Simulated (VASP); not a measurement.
Level of theory: PBE GGA, VASP's PBE PAW potentials (set 64) (plane waves; VASP).

The input files of a VASP run:

File KPOINTS:
```
Automatic
0
gamma
4 4 1
0 0 0
```

### POSCAR
```
Ge(100) with 1 SiH3 and H
1
    8.1458700000     0.0000000000     0.0000000000
    0.0000000000     8.1458700000     0.0000000000
    0.0000000000     0.0000000000    28.8606000000
Ge H Si
32 14 1
Direct
  0.9999657545   0.0002744932   0.2934751354
  0.2499212931   0.0000033602   0.3423479830
  0.2501263526   0.2460754548   0.3935589092
  0.0000940338   0.2443080005   0.4437215297
  0.0000084854   0.9991945159   0.4976057614
  0.2495915614   0.9974257561   0.5493489789
  0.2493215456   0.2639164723   0.5947517529
  0.9998953837   0.3366497732   0.6409206107
  0.9999554512   0.4999160309   0.2949129811
  0.2499987416   0.4998392463   0.3442282343
  0.2500860908   0.7535331150   0.3934488086
  0.0000920226   0.7547979598   0.4435853808
  0.0001588421   0.4995960457   0.4905029151
  0.2490360531   0.4984303452   0.5391422675
  0.2489832794   0.7314531590   0.5950033527
  0.0000169445   0.6484285087   0.6395437138
  0.4998639748   0.0000685457   0.2934392107
  0.7499491082   0.0000358744   0.3422972047
  0.7499470967   0.2460049017   0.3935589251
  0.5000665126   0.2438232490   0.4439319637
  0.5000551234   0.9986800201   0.4977329511
  0.7505683321   0.9975922647   0.5493253185
  0.7506842902   0.2640087479   0.5947221753
  0.5000000488   0.3429108650   0.6388662872
  0.5000585234   0.4999564067   0.2948999404
  0.7501465637   0.4997577133   0.3442554148
  0.7500326940   0.7534752706   0.3934661761
  0.5001117698   0.7545318587   0.4437393188
  0.4999670944   0.4990218109   0.4908769917
  0.7510703629   0.4986206926   0.5391200161
  0.7511151667   0.7314439333   0.5950417421
  0.5000114261   0.6529338337   0.6388758772
  0.0000119670   0.1506888864   0.2604354911
  0.0000074942   0.8496141629   0.2604955713
  0.0000356989   0.6504086082   0.2618458447
  0.0000538833   0.3499145550   0.2617502507
  0.5000009340   0.1506115133   0.2604729264
  0.5000006600   0.8495247418   0.2604621678
  0.5000211561   0.6502974470   0.2618230932
  0.5000073044   0.3498954418   0.2617765352
  0.8608205061   0.3227083215   0.7465139166
  0.9811802702   0.0614822143   0.7237536151
  0.1570765954   0.2920890840   0.7437857867
  0.9999844425   0.7185244051   0.6901731348
  0.5002200161   0.2766916846   0.6897764393
  0.5000283220   0.7210606048   0.6897616175
  0.9998348266   0.2442151041   0.7207097811
```

**INCAR**
```
! general
SYSTEM  = Ge(100) with 1 SiH3 and H
PREC    = Normal
ENCUT   = 450
LREAL   = Auto
LASPH   = .True.
SYMPREC = 1E-4

! electronic loop
EDIFF   = 1E-6
NELM    = 100
NELMIN  = 4
ALGO    = Normal
LMAXMIX = 4

! smearing
ISMEAR  = 0
SIGMA   = 0.05

! functional
GGA     = PE

! output
LWAVE   = .False.
LCHARG  = .False.
LORBIT  = 11
LVHAR   = .True.

! other
LDIPOL  = .True.
IDIPOL  = 3
DIPOL   = 0.5 0.5 0.5
```

POTCAR, in this order: Ge H Si (PBE.64 set). Program: vasp_std. Read from the step before: WAVECAR.

Output of the run:

OSZICAR:
```
       N       E                     dE             d eps       ncg     rms          rms(c)
DAV:   1    -0.192524391085E+03   -0.19252E+03   -0.31506E-05  2173   0.189E-02    0.454E-03
DAV:   2    -0.192524388206E+03    0.28797E-05   -0.87534E-06  2168   0.113E-02    0.235E-03
DAV:   3    -0.192524387334E+03    0.87175E-06   -0.35392E-06  1904   0.540E-03    0.135E-03
DAV:   4    -0.192524387293E+03    0.41333E-07   -0.11750E-06  1424   0.306E-03
   1 F= -.19252439E+03 E0= -.19252439E+03  d E =-.401592E-12
```

OUTCAR:
```
------------------------ aborting loop because EDIFF is reached ----------------------------------------
  FORCE on cell =-STRESS in cart. coord.  units (eV):
  Direction    XX          YY          ZZ          XY          YZ          ZX
  --------------------------------------------------------------------------------------
  Total        0.8561660      4.2106987     -3.4962527      0.0171792      0.5473831     -0.0251230
  in kB        0.7162889      3.5227712     -2.9250486      0.0143725      0.4579538     -0.0210185
  external PRESSURE =       0.4380038 kB  Pullay stress =       0.0000000 kB
  volume of cell :     1915.05
      direct lattice vectors                 reciprocal lattice vectors
     8.145870000  0.000000000  0.000000000     0.122761596  0.000000000  0.000000000
     0.000000000  8.145870000  0.000000000     0.000000000  0.122761596  0.000000000
     0.000000000  0.000000000 28.860600000     0.000000000  0.000000000  0.034649314
 POSITION                                       TOTAL-FORCE (eV/Angst)
 -----------------------------------------------------------------------------------
      8.14559      0.00224      8.46987         0.007140     -0.001973     -0.049970
      2.03583      0.00003      9.88037         0.003266      0.003079     -0.015890
      2.03750      2.00450     11.35835         0.011140      0.000154      0.002246
      0.00077      1.99010     12.80607        -0.000321     -0.001523      0.015263
      0.00007      8.13931     14.36120         0.007576     -0.016631     -0.050244
      2.03314      8.12490     15.85454         0.002462      0.016891      0.025859
      2.03094      2.14983     17.16489        -0.012251     -0.043175     -0.039802
      8.14502      2.74231     18.49735        -0.000382      0.008008      0.040114
      8.14551      4.07225      8.51137         0.012710      0.017240      0.035971
      2.03646      4.07163      9.93463         0.006631     -0.011106      0.005031
      2.03717      6.13818     11.35517         0.008010      0.003312     -0.002949
      0.00075      6.14849     12.80214        -0.003082      0.009092      0.027853
      0.00129      4.06964     14.15621        -0.004468     -0.014130     -0.019345
      2.02862      4.06015     15.55997         0.017662      0.006743      0.041998
      2.02819      5.95832     17.17215        -0.005134      0.011598     -0.011038
      0.00014      5.28201     18.45762         0.008054      0.055056     -0.035568
      4.07183      0.00056      8.46883         0.010567     -0.003938     -0.033529
      6.10899      0.00029      9.87890        -0.010975     -0.004200     -0.012165
      6.10897      2.00392     11.35835        -0.003323     -0.005176      0.003699
      4.07348      1.98615     12.81214        -0.011932      0.000934     -0.006055
      4.07338      8.13512     14.36487        -0.001114     -0.007023     -0.047731
      6.11403      8.12626     15.85386        -0.017796     -0.004194      0.052213
      6.11498      2.15058     17.16404         0.009973     -0.036968     -0.037096
      4.07294      2.79331     18.43806         0.001755     -0.017716      0.006883
      4.07341      4.07258      8.51099        -0.002479      0.013442      0.050864
      6.11060      4.07096      9.93542        -0.018485     -0.005918      0.000628
      6.10967      6.13771     11.35567        -0.001530      0.008338     -0.017116
      4.07385      6.14632     12.80658        -0.007495     -0.013285      0.014925
      4.07267      4.06497     14.16700         0.006142     -0.000543     -0.023291
      6.11812      4.06170     15.55933        -0.003313     -0.005403      0.047234
      6.11849      5.95825     17.17326         0.003108      0.022575     -0.017442
      4.07303      5.31871     18.43834        -0.000008      0.036084      0.061043
      0.00010      1.22749      7.51632        -0.000234     -0.007309      0.009964
      0.00006      6.92085      7.51806        -0.000475      0.015384      0.010670
      0.00029      5.29814      7.55703        -0.001651     -0.003932      0.044749
      0.00044      2.85036      7.55427        -0.001179     -0.006069      0.028874
      4.07294      1.22686      7.51740        -0.001776     -0.002689      0.003525
      4.07294      6.92012      7.51709        -0.001562      0.008154      0.003894
      4.07311      5.29724      7.55637         0.000168      0.004212      0.036704
      4.07299      2.85020      7.55503        -0.000215     -0.010593      0.025527
      7.01213      2.62874     21.54484         0.034309     -0.018573     -0.064177
      7.99257      0.50083     20.88796         0.011063      0.058471     -0.046240
      1.27953      2.37932     21.46610        -0.000175      0.006678     -0.038443
      8.14574      5.85301     19.91881        -0.000106     -0.005938     -0.008205
      4.07473      2.25389     19.90736        -0.000171     -0.011282      0.012811
      4.07317      5.87367     19.90693        -0.001044     -0.025353     -0.043894
      8.14452      1.98934     20.80012        -0.049061     -0.020808      0.011648
 -----------------------------------------------------------------------------------
    total drift:                                0.025316     -0.087717      0.085827
  FREE ENERGIE OF THE ION-ELECTRON SYSTEM (eV)
  ---------------------------------------------------
  free  energy   TOTEN  =      -192.5243872925 eV

  energy  without entropy=     -192.5243872925  energy(sigma->0) =     -192.52438729

 total charge

# of ion       s       p       d       tot
------------------------------------------
    1        1.102   1.362   0.081   2.546
    2        1.122   1.238   0.054   2.413
    3        1.130   1.205   0.054   2.389
    4        1.133   1.201   0.054   2.388
    5        1.137   1.174   0.050   2.361
    6        1.138   1.156   0.051   2.344
    7        1.130   1.201   0.053   2.384
    8        1.117   1.239   0.052   2.408
    9        1.103   1.360   0.080   2.543
   10        1.124   1.221   0.052   2.396
   11        1.130   1.206   0.054   2.390
   12        1.133   1.202   0.054   2.389
   13        1.129   1.235   0.058   2.422
   14        1.130   1.235   0.057   2.422
   15        1.129   1.208   0.053   2.390
   16        1.111   1.259   0.065   2.435
   17        1.102   1.363   0.081   2.546
   18        1.122   1.237   0.053   2.413
   19        1.130   1.205   0.054   2.389
   20        1.133   1.200   0.054   2.386
   21        1.137   1.172   0.050   2.359
   22        1.138   1.155   0.051   2.344
   23        1.130   1.202   0.053   2.384
   24        1.108   1.271   0.065   2.444
   25        1.103   1.360   0.080   2.543
   26        1.124   1.221   0.052   2.397
   27        1.130   1.206   0.054   2.390
   28        1.133   1.200   0.054   2.386
   29        1.130   1.228   0.057   2.415
   30        1.130   1.235   0.057   2.421
   31        1.129   1.208   0.053   2.389
   32        1.108   1.269   0.065   2.442
   33        0.537   0.014   0.000   0.551
   34        0.537   0.014   0.000   0.551
   35        0.536   0.014   0.000   0.550
   36        0.537   0.014   0.000   0.550
   37        0.537   0.014   0.000   0.551
...
```
(Selected blocks of OUTCAR.)

This is a static run with the ions held fixed. Its electronic loop converged, but forces of up to 0.075 eV/Å remain, so the geometry is not fully relaxed.

The cell is a thin slab with vacuum, built from Ge (diamond).
